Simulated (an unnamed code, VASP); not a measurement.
# MoS2: VASP beside the unnamed code

Aim: how closely do two programs agree when they are given the same cell, functional and k mesh? The structure shown is the start of the unnamed-code relaxation below; VASP solves that cell, so the two are compared at the walk's first step.

Method: plane waves, with VASP 6.6.1 beside it; PBEsol, in the unnamed code.

## 1. The structure

The cell holds 3 atoms: 1 Mo and 2 S. Its edges and angles: a = 3.298 Å, b = 3.298 Å, c = 30.000 Å, α = 90.0°, β = 90.0°, γ = 120.0°. Vacuum lies along c.

## 2. The unnamed code: relaxation, PBEsol

The unnamed code runs on its PAW soft_1 files.

The two programs are compared at the cell with which this relaxation starts, whose forces are those of its first step.

input.yaml reads:

```yaml
crystal:
  lattice:
    - [3.2976300674, 0.0, 0.0]
    - [-1.6488150337, 2.8558314107, 0.0]
    - [0.0, 0.0, 30.0]
  atoms:
    - { symbol: Mo, position: [0.3333333333, 0.6666666667, 0.3333333333] }
    - { symbol: S, position: [0.6666666667, 0.3333333333, 0.3839178219] }
    - { symbol: S, position: [0.6666666667, 0.3333333333, 0.2827488448] }
  periodic: [true, true, false]
kpoints:
  mp_grid: { grid: [12, 12, 1] }
hamiltonian:
  xc: pbesol
  pseudopotentials: { kind: paw, paw: { folder: soft_1 }, xc_functional: pbe }
scf:
  occupations: { method: fixed }
output:
  forces: true
  stress: true
  eigenvalues: true
relax:
  adjacent_minimum: "off"
  f_tol: 0.001
  max_steps: 60
```

Command:

```bash
$ dft run input.yaml --threads 4 --pin off --max-ram 16384MiB --backend cpu --events-out ev --progress --plain --runs-dir out
```

Numbers of over 12 decimals in the logs are rounded to 6 here.

Log:

```text
Warning: output.stress: scf.convergence.dr2_threshold = 1e-9 eV (the default of a walk held to its f_tol) is looser than the 3e-10 eV advised for a printed stress (1e-10 eV for each atom of the cell: 3). What an SCF threshold leaves in a stress goes as its square root, and in the free energy as the threshold itself, and one threshold admits the most on a small cell: [figures from the program's tests cut] Every solve  [...]
Engine: dft, x86_64-unknown-linux-gnu
Pseudopotentials: kind: paw
Pseudopotential: Mo, paw, valence charge 14, recommended cutoff 420 eV (normal), soft_1/Mo.paw
Pseudopotential: S, paw, valence charge 6, recommended cutoff 420 eV (normal), soft_1/S.paw
Functional definition: PBEsol
  exchange = pbesol_x
  correlation = pbesol_c
Crystal: 3 atoms, lattice volume = 282.524 Å³
Basis set: ecut = 420 eV, 5597 PW (Γ), exchange–correlation on 48×48×432 points (8 copies of the dense FFT grid, shifted against one another)
Bands: 17, of which v1, the nominal top of the filled ones, is band 13 counted from 1 (12 counted from 0)
Symmetry: 12 space group operations
Space group: P-6m2 (ITA 187), of the structure as read, at distance tolerance 6.6e-5 Å
k-points: 19 of 144 (time reversal used)
Non-local potential: Mo, projectors of the file, l = 0: 3, l = 1: 2, l = 2: 2, l = 3: 1
Non-local potential: S, projectors of the file, l = 0: 2, l = 1: 2, l = 2: 1
PAW form: soft (Blöchl's): semilocal exchange-correlation on the pseudo side does not see the compensation charge
PAW frozen core: Mo, regenerated for the run's functional, and the local potential with it (the file was generated under x = pbe(κ = 0.804, μ = 0.219515), c = pbe(β = 0.066725))
PAW frozen core: S, regenerated for the run's functional, and the local potential with it (the file was generated under x = pbe(κ = 0.804, μ = 0.219515), c = pbe(β = 0.066725))
PAW one-centre angular grid: Mo, 590 points (default); XC on 64 Gauss nodes
PAW one-centre angular grid: S, 110 points (default); XC on 64 Gauss nodes
Initial density: superposition of atomic densities (neutral atoms: chi_scale 0, normalization atom)
Initial wavefunctions: pseudopotential atomic-orbital guess
Functional: x = pbesol(κ = 0.804, μ = 0.123457), c = pbesol(β = 0.046)
SCF iter   1: F=—  HF=-6671.618693 eV  |F-HF|=—  |Δ(HF+E_count)|=         —  Δρ=4.02e-2  dr2=7.48e0  ethr=3.10e-3  ⟨swp⟩=8.0  Hψ=2313  notcnv=0  defer=23
preconditioner: auto → none  [insulator: Δε(μ)=1.060 eV  Ē_g=8.687 eV  n_scr=16 (ndim 8)  ℏωp=9.4 eV  f_vac=0.763  ε∞_Penn≈2.2]
SCF iter   2: F=—  HF=-6673.801983 eV  |F-HF|=—  |Δ(HF+E_count)|=    2.18e0  Δρ=6.36e-2  dr2=3.06e1  ethr=3.10e-3  ⟨swp⟩=6.1  Hψ=1362  notcnv=0  defer=29  recentre
SCF iter   3: F=—  HF=-6670.266395 eV  |F-HF|=—  |Δ(HF+E_count)|=    3.54e0  Δρ=1.92e-2  dr2=1.58e0  ethr=3.10e-3  ⟨swp⟩=5.9  Hψ=1214  notcnv=0  defer=32
SCF iter   4: F=—  HF=-6669.968837 eV  |F-HF|=—  |Δ(HF+E_count)|=   2.98e-1  Δρ=4.81e-3  dr2=3.83e-2  ethr=3.10e-3  ⟨swp⟩=4.1  Hψ=916  notcnv=0  defer=29
SCF iter   5: F=—  HF=-6669.961521 eV  |F-HF|=—  |Δ(HF+E_count)|=   7.32e-3  Δρ=5.83e-4  dr2=3.94e-4  ethr=1.47e-4  ⟨swp⟩=3.5  Hψ=748  notcnv=0  defer=37
SCF iter   6: F=—  HF=-6669.961387 eV  |F-HF|=—  |Δ(HF+E_count)|=   1.34e-4  Δρ=1.41e-4  dr2=5.15e-5  ethr=1.52e-6  ⟨swp⟩=3.8  Hψ=805  notcnv=0  defer=38
SCF iter   7: F=—  HF=-6669.961370 eV  |F-HF|=—  |Δ(HF+E_count)|=   1.66e-5  Δρ=3.28e-5  dr2=1.35e-6  ethr=1.98e-7  ⟨swp⟩=3.4  Hψ=657  notcnv=0  defer=38
iter 8 did not close the SCF: its close was put off until two iterations running show no level that it waits for move by more than its bar (scf_convergence_deferred on its scf_iter line)
SCF iter   8: F=-6669.961371 eV  HF=-6669.961371 eV  |F-HF|=8.70e-9  |Δ(HF+E_count)|=   3.34e-7  Δρ=5.94e-6  dr2=4.23e-8  ethr=3.85e-10  ⟨swp⟩=16.1  Hψ=3596  notcnv=0
iter 9 did not close the SCF: its close was put off until two iterations running show no level that it waits for move by more than its bar (scf_convergence_deferred on its scf_iter line)
SCF iter   9: F=-6669.961371 eV  HF=-6669.961371 eV  |F-HF|=7.08e-9  |Δ(HF+E_count)|=   1.96e-8  Δρ=1.66e-6  dr2=1.05e-8  ethr=1.63e-10  ⟨swp⟩=4.2  Hψ=1533  notcnv=0
SCF iter  10: F=-6669.961371 eV  HF=-6669.961371 eV  |F-HF|=1.16e-10  |Δ(HF+E_count)|=  2.36e-10  Δρ=2.02e-7  dr2=1.95e-10  ethr=4.04e-11  ⟨swp⟩=3.9  Hψ=1463  notcnv=0
SCF 1 converged in 10 iterations: F = -6669.961371 eV  dr2 = 1.95e-10
  greatest PAW one-centre occupation: 0.999 electrons in one spin orbital (limit 2), on the Mo atom at site 0 (counted from 0), in its partial waves of l = 0
relax step   1: F+E_penalty+E_count = -6669.96137058 eV  Δ(F+E_penalty+E_count) = +0.000e0 eV  max|allowed force component| = 1.728e-1 eV/Å  Δτ_max = 0.0000 Å  (10 SCF iters, dr2 threshold 1.00e-7 eV, accepted)
[...]
relax step   2: F+E_penalty+E_count = -6669.96230495 eV  Δ(F+E_penalty+E_count) = -9.344e-4 eV  max|allowed force component| = 1.140e-1 eV/Å  Δτ_max = 0.0153 Å  (5 SCF iters, dr2 threshold 1.87e-6 eV, accepted)
[...]
relax step   3: F+E_penalty+E_count = -6669.96298745 eV  Δ(F+E_penalty+E_count) = -6.825e-4 eV  max|allowed force component| = 3.387e-4 eV/Å  Δτ_max = 0.0060 Å  (5 SCF iters, dr2 threshold 8.12e-7 eV, accepted)
[...]
relax step   4: F+E_penalty+E_count = -6669.96298750 eV  Δ(F+E_penalty+E_count) = -5.304e-8 eV  max|allowed force component| = 4.036e-4 eV/Å  Δτ_max = 0.0000 Å  (5 SCF iters, accepted)
SCF converged after 5 iterations
Free energy (F): -6669.962987 eV
Harris-Foulkes:  -6669.962987 eV  (|F-HF|=1.40e-10)
Internal energy: -6669.962987 eV  (E = F + TS)
E sigma→0 (E₀):  -6669.962987 eV
Fermi energy:    -5.697755 eV
--- Per-component energies (eV) ---
  E_band       = -579.055598
  E_kinetic    = 629.682430
  E_local      = -41474.558077  (includes V_loc(G=0)·N_el)
  E_nonlocal   = 218.911277
  E_hartree    = 20304.409101
  E_xc         = -349.796525
  E_vxc        = -382.461001  (∫ρ·V_xc dr)
  E_paw        = -4338.334550  (= ΣΔE_a)
  E_vpaw       = -179.448877  (= ΣTr[D̂ρ^β])
  E_aug_tail   = 0.000044  (compensation charges beyond the density's cutoff)
  E_ewald      = 18339.390114
  E_core_change = 0.333199  (= ΣΔE_core)
  E_smearing   = -0.000000  (= −TS)
  E_closure    = 0.000000  (closes the sum)
  Σ components = -6669.962987   (vs F -6669.962987, Δ=0.00e0)
--- Forces (eV/Å), atoms counted from 1 ---
  atom   1  Mo    -0.00000000     0.00000000    -0.00000000
  atom   2  S     -0.00000000     0.00000000     0.00040363
  atom   3  S     -0.00000000     0.00000000    -0.00040363
  max |Σ_I F_I| component: 6.71e-17 eV/Å
--- 2D stress c σ (N/m, compression-positive) ---
       -7.200175      -0.000000      -0.000000
       -0.000000      -7.200175       0.000000
        0.000000       0.000000       0.000000
  P = ½ c Tr σ = -7.2002 N/m
--- Band table (eV; the first three rows and the last of 19) ---
  k-point 0: bands = [... 9 lower, -7.8874, -7.8874, -7.4188, -5.6978, -3.5814, -3.5814, -3.1890, -3.1890]
  k-point 1: bands = [... 9 lower, -8.2952, -8.0297, -7.1305, -5.7938, -3.7002, -3.4073, -3.3953, -3.3013]
  k-point 2: bands = [... 9 lower, -8.6472, -8.3690, -6.9821, -6.1300, -3.7385, -3.6970, -3.5730, -2.9932]
  k-point 18: bands = [... 9 lower, -9.6483, -8.7592, -7.9046, -6.2425, -4.9424, -2.8219, -2.8013, -1.6894]
--- Relaxed structure (4 steps of the walk, 4 accepted, 0 SCFs on fresh bases) ---
  F+E_penalty+E_count = -6669.96298750 eV   max|allowed force component| = 4.036e-4 eV/Å
  cell:  # Å, volume = 282.5243 Å³
    - [3.297630, 0.0, 0.0]
    - [-1.648815, 2.855831, 0.0]
    - [0.0, 0.0, 30.0]
  atoms:
    - { symbol: Mo, position: [0.333333, 0.666667, 0.333333] }
    - { symbol: S, position: [0.666667, 0.333333, 0.383606] }
    - { symbol: S, position: [0.666667, 0.333333, 0.283060] }
```

Wall time 8.1 s (4 threads of Intel Xeon Platinum 8488C (Sapphire Rapids), shared host); peak memory 0.59 GiB.

## 3. VASP: single point, PBEsol, start cell, pair 1

The same cell, functional and mesh now go to VASP, with its own data sets.

Lines of VASP's logs that name or quote its potential files are left out.

INCAR reads:

```
SYSTEM = MoS2
PREC = Accurate
ENCUT = 400
EDIFF = 1E-06
NELM = 120
ISMEAR = 0
SIGMA = 0.01
LREAL = .FALSE.
ALGO = Normal
GGA = PS
NBANDS = 19
LASPH = .TRUE.
LORBIT = 11
LWAVE = .FALSE.
LCHARG = .FALSE.
ISIF = 2
LDIPOL = .TRUE.
IDIPOL = 3
DIPOL = 0.5 0.5 0.333
LVHAR = .TRUE.
GGA_COMPAT = .FALSE.
EFERMI = MIDGAP
NELMDL = -8
KPAR = 2
```

POSCAR reads:

```
MoS2
1.0
    3.2976300674      0.0000000000      0.0000000000
   -1.6488150337      2.8558314107      0.0000000000
    0.0000000000      0.0000000000     30.0000000000
Mo S
1 2
Direct
    0.3333334021      0.6666668042      0.3333333333
    0.6666667354      0.3333334709      0.3839178333
    0.6666667354      0.3333334709      0.2827488333
```

KPOINTS reads:

```
Automatic mesh
0
Gamma
12 12 1
0 0 0
```

PAW data sets: Mo_sv and S (PBE family, release 64).

Command:

```bash
$ mpirun -np 2 vasp_std
```

Log:

```text
[banner, memory and clock lines left out]
running    2 mpi-ranks, on    1 nodes
 distrk:  each k-point on    1 cores,    2 groups
 distr:  one band on    1 cores,    1 groups

 POSCAR found type information on POSCAR MoS
 POSCAR found :  2 types and       3 ions
|                                                                             |
|               ----> ADVICE to this user running VASP <----                  |
|                                                                             |
|     You enforced a specific xc type in the INCAR file but a different       |
|     [... a line on the potential file left out ...]
|     I HOPE YOU KNOW WHAT YOU ARE DOING!                                     |
|                                                                             |

 LDA part: xc-table for (Slater+PW92), standard interpolation
 POSCAR, INCAR and KPOINTS ok, starting setup
 FFT: planning ... GRIDC
 FFT: planning ... GRID_SOFT
 FFT: planning ... GRID
 WAVECAR not read
 entering main loop
       N       E                     dE             d eps       ncg     rms          rms(c)
DAV:   1     0.131042419036E+03    0.13104E+03   -0.11609E+04  1018   0.830E+02
DAV:   2    -0.120780377149E+02   -0.14312E+03   -0.13995E+03  1044   0.195E+02
DAV:   3    -0.247439883158E+02   -0.12666E+02   -0.12620E+02  1029   0.536E+01
DAV:   4    -0.248856103030E+02   -0.14162E+00   -0.14125E+00   923   0.640E+00
DAV:   5    -0.248887384741E+02   -0.31282E-02   -0.31277E-02   992   0.912E-01
DAV:   6    -0.248888317580E+02   -0.93284E-04   -0.93283E-04   960   0.138E-01
DAV:   7    -0.248888362724E+02   -0.45144E-05   -0.45142E-05   976   0.270E-02
DAV:   8    -0.248888365254E+02   -0.25303E-06   -0.25283E-06   942   0.579E-03    0.222E+01
DAV:   9    -0.236753082270E+02    0.12135E+01   -0.13894E+01   764   0.218E+01    0.850E+00
DAV:  10    -0.234250486907E+02    0.25026E+00   -0.63167E+00   780   0.142E+01    0.551E+00
DAV:  11    -0.232147991222E+02    0.21025E+00   -0.10974E+00   807   0.625E+00    0.144E+00
DAV:  12    -0.232157576361E+02   -0.95851E-03   -0.39768E-02   947   0.119E+00    0.750E-01
DAV:  13    -0.232120405866E+02    0.37170E-02   -0.24458E-02   818   0.960E-01    0.188E-01
DAV:  14    -0.232117151702E+02    0.32542E-03   -0.82857E-04   835   0.200E-01    0.848E-02
[...]
DAV:  19    -0.232118007227E+02   -0.75174E-04   -0.69734E-06   919   0.152E-02    0.604E-03
DAV:  20    -0.232118354484E+02   -0.34726E-04   -0.11060E-06   758   0.377E-03    0.382E-03
DAV:  21    -0.232118614299E+02   -0.25981E-04   -0.18836E-06   764   0.689E-03    0.227E-03
DAV:  22    -0.232118745665E+02   -0.13137E-04   -0.60870E-07   715   0.326E-03    0.744E-04
DAV:  23    -0.232118793165E+02   -0.47499E-05   -0.95467E-08   598   0.987E-04    0.353E-04
DAV:  24    -0.232118834812E+02   -0.41647E-05   -0.11720E-07   632   0.860E-04    0.312E-04
DAV:  25    -0.232118850520E+02   -0.15709E-05   -0.25833E-08   526   0.472E-04    0.208E-04
DAV:  26    -0.232118856834E+02   -0.63138E-06   -0.75215E-09   490   0.337E-04
   1 F= -.23211886E+02 E0= -.23211886E+02  d E =0.000000E+00
```

From OUTCAR (step 3):

```text
ion  position               nearest neighbor table
   1  0.333  0.667  0.333-   3 2.43   2 2.43   3 2.43   2 2.43   3 2.43   2 2.43
   2  0.667  0.333  0.384-   1 2.43   1 2.43   1 2.43
   3  0.667  0.333  0.283-   1 2.43   1 2.43   1 2.43

  LATTYP: Found a hexagonal cell.
 ALAT       =     3.2976300674
 C/A-ratio  =     9.0974425229

 Subroutine GETGRP returns: Found 12 space group operations
 (whereof  6 operations were pure point group operations)

The static configuration has the point symmetry C_3v.
 The point group associated with its full space group is D_3h.

 Found     19 irreducible k-points:

   k-points           NKPTS =     19   k-points in BZ     NKDIM =     19   number of bands    NBANDS=     19

   dimension x,y,z NGX =    24 NGY =   24 NGZ =  196
   dimension x,y,z NGXF=    48 NGYF=   48 NGZF=  392

   ENCUT  =  400.0 eV  29.40 Ry    5.42 a.u.   5.38  5.38 48.92*2*pi/ulx,y,z

   NELECT =      26.0000    total number of electrons

 k-points in reciprocal lattice and weights: Automatic mesh
   0.00000000  0.00000000  0.00000000       0.007
   0.08333333 -0.00000000  0.00000000       0.042
   0.16666667  0.00000000  0.00000000       0.042
   0.25000000 -0.00000000  0.00000000       0.042
   0.33333333  0.00000000  0.00000000       0.042
   0.41666667 -0.00000000  0.00000000       0.042
   0.50000000 -0.00000000  0.00000000       0.021
   0.08333333  0.08333333  0.00000000       0.042
   0.16666667  0.08333333  0.00000000       0.083
[...]
0.33333333  0.25000000  0.00000000       0.083
   0.33333333  0.33333333  0.00000000       0.014

 dipolmoment           0.000000      0.000000      0.000002 electrons x Angstroem

 average (electrostatic) potential at core
       1 -85.0952       2 -94.8462       3 -94.8462

 E-fermi :  -2.8462

 k-point     1 :       0.0000    0.0000    0.0000
  band No.  band energies     occupation
    ...
      9      -6.4810      2.00000
     10      -5.3751      2.00000
     11      -5.3751      2.00000
     12      -4.9799      2.00000
     13      -3.2604      2.00000
     14      -1.1085      0.00000
     15      -1.1085      0.00000
     16      -0.7409      0.00000
     17      -0.7409      0.00000
     18       1.6740      0.00000
    ...

 k-point     2 :       0.0833   -0.0000    0.0000
  band No.  band energies     occupation
    ...
      9      -6.3859      2.00000
     10      -5.8013      2.00000
     11      -5.5176      2.00000
     12      -4.6774      2.00000
     13      -3.3533      2.00000
     14      -1.2266      0.00000
     15      -0.9476      0.00000
     16      -0.9363      0.00000
     17      -0.8513      0.00000
     18       1.9994      0.00000
    ...

 k-point     3 :       0.1667    0.0000    0.0000
  band No.  band energies     occupation
    ...
      9      -6.3995      2.00000
     10      -6.1183      2.00000
     11      -5.8573      2.00000
     12      -4.5361      2.00000
     13      -3.6800      2.00000
     14      -1.2629      0.00000
     15      -1.2501      0.00000
     16      -1.1178      0.00000
     17      -0.5277      0.00000
     18       2.5013      0.00000
    ...

  Total       -4.4839674     -4.4839674     -0.6190774      0.0000000      0.0000000      0.0000000
  in kB      -25.4282967    -25.4282967     -3.5107489      0.0000000      0.0000000      0.0000000
  external PRESSURE =     -18.1224474 kB  Pullay stress =       0.0000000 kB

  energy-cutoff  :      400.00
  volume of cell :      282.52
      direct lattice vectors                 reciprocal lattice vectors
     3.297630067  0.000000000  0.000000000     0.303248084  0.175080363  0.000000000
    -1.648815034  2.855831411  0.000000000     0.000000000  0.350160726  0.000000000
     0.000000000  0.000000000 30.000000000     0.000000000  0.000000000  0.033333333

 POSITION                                       TOTAL-FORCE (eV/Angst)
 -----------------------------------------------------------------------------------
      0.00000      1.90389     10.00000         0.000000     -0.000000      0.000000
      1.64882      0.95194     11.51753        -0.000000      0.000000     -0.167684
      1.64882      0.95194      8.48246        -0.000000      0.000000      0.167684
 -----------------------------------------------------------------------------------
    total drift:                                0.000000     -0.001073     -0.000122

  FREE ENERGIE OF THE ION-ELECTRON SYSTEM (eV)
  ---------------------------------------------------
  free  energy   TOTEN  =       -23.2118856834 eV

  energy  without entropy=      -23.2118856834  energy(sigma->0) =      -23.21188568

 vacuum level on the upper side and lower side of the slab         2.442         2.442

 total charge
# of ion       s       p       d       tot
------------------------------------------
    1        2.283   6.197   3.881  12.361
    2        1.354   2.305   0.000   3.659
    3        1.354   2.305   0.000   3.659
--------------------------------------------------
tot          4.992  10.807   3.881  19.679

[... 3 further parts left out ...]
```

This run has no spin polarisation, so a moment on Mo, if there is one, isn't seen.

## 4. Comparison

Known differences besides the potentials themselves: fixed occupations in the unnamed code, narrow Gaussian smearing in VASP; the unnamed code cuts the interaction across the vacuum, VASP repeats the sheet with a dipole correction (LDIPOL); the cutoff is 420 eV in the unnamed code and 400 eV in VASP; the unnamed code makes its cores anew for this functional, VASP keeps those of its PBE data sets. Total energies have different zeros and are not compared.

Forces (eV/Å; atoms numbered as in POSCAR):

```csv
atom,"unnamed code x, y, z","VASP x, y, z"
Mo1,"0.000, 0.000, 0.000","0.000, 0.000, 0.000"
S2,"0.000, 0.000, -0.173","0.000, 0.000, -0.168"
S3,"0.000, 0.000, 0.173","0.000, 0.000, 0.168"
```

The forces differ by 2.4 meV/Å r.m.s., which is 3.0 % of the r.m.s. force of 0.079 eV/Å (both taken over all components). Where the cell holds vacuum, a pressure given here is an average over it and none of the material.

## 5. The unnamed code: relaxation, PBEsol

The two programs are compared at the cell with which this relaxation starts, whose forces are those of its first step.

The structure compared here is the start of the unnamed-code relaxation; VASP solves that cell, so the two are compared at the walk's first step.

input.yaml, the sections that differ from step 2:

```yaml
crystal:
  lattice:
    - [3.0463820623, 0.0, 0.0]
    - [-1.5231910312, 2.7198394387, 0.0]
    - [0.0, 0.0, 30.0]
  atoms:
    - { symbol: Mo, position: [0.3341314471, 0.6682628943, 0.3333333333] }
    - { symbol: S, position: [0.6662676098, 0.3325352195, 0.3856471154] }
    - { symbol: S, position: [0.6662676098, 0.3325352195, 0.2810195512] }
  periodic: [true, true, false]
# kpoints, hamiltonian, scf, output, relax: as in step 2
```

Command:

```bash
$ dft run input.yaml --threads 4 --pin off --max-ram 16384MiB --backend cpu --events-out ev --progress --plain --runs-dir out
```

Log:

```text
[...]
Crystal: 3 atoms, lattice volume = 248.570 Å³
Basis set: ecut = 420 eV, 4821 PW (Γ), exchange–correlation on 48×48×432 points (8 copies of the dense FFT grid, shifted against one another)
Bands: 17, of which v1, the nominal top of the filled ones, is band 13 counted from 1 (12 counted from 0)
Symmetry: 4 space group operations
[...]
--- Relaxed structure (4 steps of the walk, 4 accepted, 0 SCFs on fresh bases) ---
  F+E_penalty+E_count = -6670.13751042 eV   max|allowed force component| = 1.024e-5 eV/Å
  cell:  # Å, volume = 248.5701 Å³
    - [3.0463820623, 2.8001477605181098e-11, 0.0]
    - [-1.523191031175, 2.719839, 0.0]
    - [0.0, 0.0, 30.0]
  atoms:
    - { symbol: Mo, position: [0.334530, 0.669060, 0.333333] }
    - { symbol: S, position: [0.666068, 0.332137, 0.385832] }
    - { symbol: S, position: [0.666068, 0.332137, 0.280834] }
[key lines of the parts left out:]
SCF converged after 5 iterations
Free energy (F): -6670.137510 eV
Fermi energy:    -5.891132 eV
P = ½ c Tr σ = 2.8778 N/m
```

Wall time 14 s (4 threads of Intel Xeon Platinum 8488C (Sapphire Rapids), shared host); peak memory 0.65 GiB.

(Continued in part 2 of 2.)

[Lines on the potential files, build, host, timing and source positions are cut from VASP's logs without a mark.]

[Logs are printed without paths, hosts, clocks, repeated set-up lines and the standing remarks that a program may print on its own settings, such as how far it seeks lower states.]

[Hosts, paths, dates, database ids (printed as entryN), source tags and the programs' standing remarks are cut or masked in the printed files.]

[VASP runs that did not converge can be left out without a line of their own.]
